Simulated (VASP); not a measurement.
# AlOs in VASP: notebook

AlOs is run at these levels: PBEsol; tasks: relaxation of shape and atoms at fixed volume, single point.

Everything below comes from runs of VASP 6.6.1. Logs are shortened: lines on timing, memory, paths and dates and some standing lists are left out, and cuts for length are marked.

### Step 1. The cell of the first run

Symmetry: P6_3/mmc, No. 194, hexagonal system. The conventional cell has a = 4.031 Å, b = 4.031 Å, c = 4.967 Å, α = 90.00°, β = 90.00°, γ = 120.00°. Os (site symmetry -3m) has 2 Os at 2.48 Å and 6 Al at 2.64 Å within 3.3 Å. Within 3.5 Å of Al (site symmetry -6m2) lie 6 Os at 2.64 Å and 6 Al at 3.40 Å.

### Step 2. Relaxation of shape and atoms at fixed volume, PBEsol (17.48 Å³/atom)

File INCAR:

```
SYSTEM = AlOs
  ALGO = Normal
  EDIFF = 1E-6
  EDIFFG = -0.01
  ENCUT = 600
  GGA = PS
  IBRION = 2
  ISIF = 4
  ISMEAR = 0
  LASPH = .True.
  LCHARG = .False.
  LREAL = .False.
  LWAVE = .False.
  NELM = 100
  NSW = 60
  PREC = Accurate
  SIGMA = 0.05
```

File KPOINTS:

```
k-points
0
Gamma
  10 10 6
  0 0 0
```

File POSCAR:

```
AlOs
1.0
    4.0314144865      0.0000000000      0.0000000000
   -2.0157072433      3.4913073585      0.0000000000
    0.0000000000      0.0000000000      4.9668629817
Os Al
2 2
Direct
    0.0000000000      0.0000000000      0.0000000000
    0.0000000000      0.0000000000      0.5000000000
    0.3333333333      0.6666666667      0.2500000000
    0.6666666667      0.3333333333      0.7500000000
```

Potentials or basis: VASP PAW PBE potentials, release 64 (Os, Al).

Command:

```
$ cat potpaw_PBE.64/Os/POTCAR potpaw_PBE.64/Al/POTCAR > POTCAR
$ mpirun -np 1 vasp_std > vasp.out
```

OUTCAR:

```text
SYSTEM = AlOs
   EDIFF = 1E-6
   EDIFFG = -0.01
   ENCUT = 600
   GGA = PS
   IBRION = 2
   ISIF = 4
   ISMEAR = 0
   LASPH = .True.
   LREAL = .False.
   NELM = 100
   NSW = 60
   PREC = Accurate

 ion  position               nearest neighbor table
   1  0.000  0.000  0.000-   2 2.48   2 2.48   4 2.64   3 2.64   4 2.64   3 2.64   4 2.64   3 2.64

   2  0.000  0.000  0.500-   1 2.48   1 2.48   4 2.64   3 2.64   4 2.64   3 2.64   4 2.64   3 2.64

   3  0.333  0.667  0.250-   1 2.64   2 2.64   1 2.64   2 2.64   1 2.64   2 2.64
   4  0.667  0.333  0.750-   1 2.64   2 2.64   1 2.64   2 2.64   1 2.64   2 2.64

  LATTYP: Found a hexagonal cell.
 ALAT       =     4.0314144865
 C/A-ratio  =     1.2320397712

  Lattice vectors:

 A1 = (   4.0314144865,   0.0000000000,   0.0000000000)
 A2 = (  -2.0157072433,   3.4913073585,   0.0000000000)
 A3 = (   0.0000000000,   0.0000000000,   4.9668629817)

Analysis of symmetry for initial positions (statically):
=====================================================================
 Subroutine PRICEL returns:
 Original cell was already a primitive cell.

 Routine SETGRP: Setting up the symmetry group for a
 hexagonal supercell.

 Subroutine GETGRP returns: Found 24 space group operations
 (whereof 12 operations were pure point group operations)
 out of a pool of 24 trial point group operations.

The static configuration has the point symmetry D_3d.
 The point group associated with its full space group is D_6h.

Analysis of symmetry for dynamics (positions and initial velocities):
=====================================================================
 Subroutine PRICEL returns:
 Original cell was already a primitive cell.

 Routine SETGRP: Setting up the symmetry group for a
 hexagonal supercell.

 Subroutine GETGRP returns: Found 24 space group operations
 (whereof 12 operations were pure point group operations)
 out of a pool of 24 trial point group operations.

The dynamic configuration has the point symmetry D_3d.
 The point group associated with its full space group is D_6h.

 Subroutine INISYM returns: Found 24 space group operations
 (whereof 12 operations are pure point group operations),
 and found     1 'primitive' translations

----------------------------------------------------------------------------------------

                                     Primitive cell

  volume of cell :      69.9081

[... 112 lines left out ...]
     AMIX_MAG =   1.60;   BMIX_MAG =  1.00
  volume/ion in A,a.u.               =      17.48       117.94
  Fermi-wavevector in a.u.,A,eV,Ry     =   1.113542  2.104289 16.870886  1.239975
  Thomas-Fermi vector in A             =   2.250128
   LORBIT       =      0    0 simple, 1 ext, 2 COOP (PROOUT), +10 PAW based schemes
   GGA     = PS    functional components
   LHFCALC =     F    Hartree Fock is set to
   AEXX    =    0.0000 exact exchange contribution
   IVDW    =     0    specifies the selected vdW correction
   LEPSILON=     F    determine dielectric tensor
   LRPA    =     F    only Hartree local field effects (RPA)
 conjugate gradient relaxation of ions
 non-spin polarized calculation
 Gauss-broadening in eV      SIGMA  =   0.05
  energy-cutoff  :      600.00
  volume of cell :       69.91
 maximum number of plane-waves:      2352
   NGX = 17   NGY = 17   NGZ = 19

--------------------------------------- Ionic step        1  -------------------------------------------

 number of electron      22.0000001 magnetization

 Free energy of the ion-electron system (eV)
  ---------------------------------------------------
  ext. energy  EPLUGINS =         0.00000000
  ---------------------------------------------------
  free energy    TOTEN  =       -31.45832242 eV

  energy without entropy =      -31.45357102  energy(sigma->0) =      -31.45594672

------------------------ aborting loop because EDIFF is reached ----------------------------------------

  FORCE on cell =-STRESS in cart. coord.  units (eV):
  Direction    XX          YY          ZZ          XY          YZ          ZX
  --------------------------------------------------------------------------------------
  -------------------------------------------------------------------------------------
  Total       -2.3136105     -2.3136105     -3.0119759      0.0000000     -0.0000000      0.0000000
  in kB      -53.0240769    -53.0240769    -69.0294406      0.0000000     -0.0000000      0.0000000
  external PRESSURE =     -58.3591981 kB  Pullay stress =       0.0000000 kB
[... 63 lines left out ...]
--------------------------------------- Ionic step        3  -------------------------------------------

 number of electron      22.0000000 magnetization

 Free energy of the ion-electron system (eV)
  ---------------------------------------------------
  ext. energy  EPLUGINS =         0.00000000
  ---------------------------------------------------
  free energy    TOTEN  =       -31.46006339 eV

  energy without entropy =      -31.45600974  energy(sigma->0) =      -31.45803657

 E-fermi :   5.9844     XC(G=0): -11.2680

 val. band max:        5.9837965966   @ k =   0.5000   0.0000   0.3333
 cond. band min:       5.9951083271   @ k =   0.4000   0.2000   0.3333
 fundamental gap:      0.0113117305
 Fermi energy:         5.9843544701

 k-point     1 :       0.0000    0.0000    0.0000
  band No.  band energies     occupation
      1      -3.2218      2.00000
      2       0.9789      2.00000
      3       1.8375      2.00000
      4       1.8375      2.00000
      5       2.0019      2.00000
      6       3.1794      2.00000
      7       3.1794      2.00000
      8       3.6551      2.00000
      9       4.9398      2.00000
     10       4.9398      2.00000
     11       7.8491      0.00000
     12       7.8491      0.00000
     13       9.3907      0.00000
     14       9.3907      0.00000
[... 401 lines left out ...]
      2       0.5787      2.00000
      3       0.9036      2.00000
      4       1.8229      2.00000
      5       1.9079      2.00000
      6       3.3991      2.00000
      7       4.2894      2.00000
      8       4.8245      2.00000
      9       5.1699      2.00000
     10       5.7229      2.00000
     11       6.0912      0.00250
     12       6.8379      0.00000
     13       7.0936      0.00000
     14       7.3938      0.00000
     15       8.1442      0.00000

 [... further k-points ...]

------------------------ aborting loop because EDIFF is reached ----------------------------------------

  FORCE on cell =-STRESS in cart. coord.  units (eV):
  Direction    XX          YY          ZZ          XY          YZ          ZX
  --------------------------------------------------------------------------------------
  -------------------------------------------------------------------------------------
  Total       -2.3779433     -2.3779433     -2.3805658      0.0000000      0.0000000      0.0000000
  in kB      -54.4984776    -54.4984776    -54.5585788      0.0000000      0.0000000      0.0000000
  external PRESSURE =     -54.5185113 kB  Pullay stress =       0.0000000 kB
[... 19 lines left out ...]
  FREE ENERGIE OF THE ION-ELECTRON SYSTEM (eV)
  ---------------------------------------------------
  free  energy   TOTEN  =       -31.4600633915 eV

  energy  without entropy=      -31.4560097386  energy(sigma->0) =      -31.45803657

 reached required accuracy - stopping structural energy minimisation
```

OSZICAR:

```text
N       E                     dE             d eps       ncg     rms          rms(c)
DAV:   1     0.104741613959E+03    0.10474E+03   -0.10166E+04  1688   0.143E+03
DAV:   2    -0.205726479747E+02   -0.12531E+03   -0.12053E+03  1870   0.354E+02
DAV:   3    -0.322991652706E+02   -0.11727E+02   -0.10863E+02  2436   0.744E+01
DAV:   4    -0.326048671627E+02   -0.30570E+00   -0.30393E+00  1878   0.157E+01
[... 19 lines left out ...]
DAV:   1    -0.314601808489E+02   -0.16775E-03   -0.62350E-03  1694   0.605E-01    0.492E-02
DAV:   2    -0.314600768177E+02    0.10403E-03   -0.38370E-04  2115   0.153E-01    0.384E-02
DAV:   3    -0.314600662788E+02    0.10539E-04   -0.27121E-05  1851   0.419E-02    0.162E-02
DAV:   4    -0.314600634619E+02    0.28169E-05   -0.92133E-06  1952   0.196E-02    0.193E-03
DAV:   5    -0.314600633915E+02    0.70438E-07   -0.88323E-07   966   0.764E-03
   3 F= -.31460063E+02 E0= -.31458037E+02  d E =-.174097E-02
```

Run time: 1.7 min. Hardware: 1 thread of Intel Xeon 6975P-C (Granite Rapids), shared host; peak memory 0.24 GiB.

What came out:

| Item | Value |
| --- | --- |
| Free energy | -31.4601 eV |
| Energy gained by relaxing | 0.4 meV/atom |
| Ionic steps | 3 |
| Pressure after relaxing | -5.5 GPa |
| Band gap on the k mesh | zero (bands 11 and 12 overlap by 3.46 eV) |

The path:
```tsv
step	energy change (eV)	largest force (eV/Å)	pressure (GPa)	volume (Å³)
1	0.0000	0.0000	-5.84	69.91
2	-0.0017	0.0000	-5.40	69.91
3	-0.0017	0.0000	-5.45	69.91
```

Final structure:
```
Os Al
1.0
     4.04114    0.00000    0.00000
    -2.02057    3.49973    0.00000
     0.00000    0.00000    4.94298
Os Al
2 2
Direct
  0.00000 0.00000 0.00000
  0.00000 0.00000 0.50000
  0.33333 0.66667 0.25000
  0.66667 0.33333 0.75000
```

Caveat: the PAW data sets were made with another functional, which shifts forces and pressure a little; spin-orbit coupling is left out, which moves the levels of the heavy elements.

### Step 3. Single point, PBEsol

This run uses another cell than the first one, of 16.80 Å³/atom.

File INCAR:

```
  ALGO = Normal
  EDIFF = 1E-6
  ENCUT = 520
  GGA = PS
  ISIF = 2
  ISMEAR = 0
  LASPH = True
  LCHARG = False
  LREAL = False
  LWAVE = False
  NBANDS = 19
  NELM = 60
  PREC = Accurate
  SIGMA = 0.05
```

File KPOINTS:

```
k-points
0
Gamma
  10 10 6
```

File POSCAR:

```
AlOs
1.0
    3.9672413371      0.0000000000      0.0198362067
   -1.9836206685      3.4357317809     -0.0099181033
    0.0246579239      0.0000000000      4.9315847777
Os Al
2 2
Direct
    0.0000000000      0.0000000000      0.0000000000
    0.0000000000      0.0000000000      0.5000000000
    0.3333333333      0.6666666667      0.2500000000
    0.6666666667      0.3333333333      0.7500000000
```

Potentials or basis: VASP PAW PBE potentials, release 64 (Os, Al).

Command:

```
$ cat potpaw_PBE.64/Os/POTCAR potpaw_PBE.64/Al/POTCAR > POTCAR
$ mpirun -np 1 vasp_std > vasp.out
```

It took 3.2 min on 1 thread of Intel Xeon 6975P-C (Granite Rapids), shared host; peak memory 0.33 GiB.

Results (log left out):

```
Free energy            : -31.5037 eV
Pressure               : 0.2 GPa
Band gap on the k mesh : zero (bands 11 and 12 overlap by 3.51 eV)
```

Stress tensor (GPa, compression positive):
```
 0.20  0.00 -0.68
 0.00  0.18  0.00
-0.68  0.00  0.31
```

Levels at points of the mesh, in eV from the Fermi level:
```tsv
k point	band 9	band 10	band 11	band 12	band 13	band 14
(0.00, 0.00, 0.00)	-1.16	-1.16	1.86	1.86	3.64	3.64
(0.50, 0.00, 0.00)	-0.06	0.29	0.42	0.47	0.83	1.64
(0.00, 0.50, 0.00)	-0.06	0.29	0.42	0.49	0.82	1.64
(0.00, 0.00, 0.50)	-1.66	-1.66	-1.65	-1.65	5.09	5.09
(0.50, 0.00, 0.50)	-0.78	-0.74	-0.57	-0.57	0.04	0.05
(0.00, 0.50, 0.50)	-0.76	-0.76	-0.57	-0.57	0.04	0.04
```

Caveat: the PAW data sets were made with another functional, which shifts forces and pressure a little; spin-orbit coupling is left out, which moves the levels of the heavy elements.
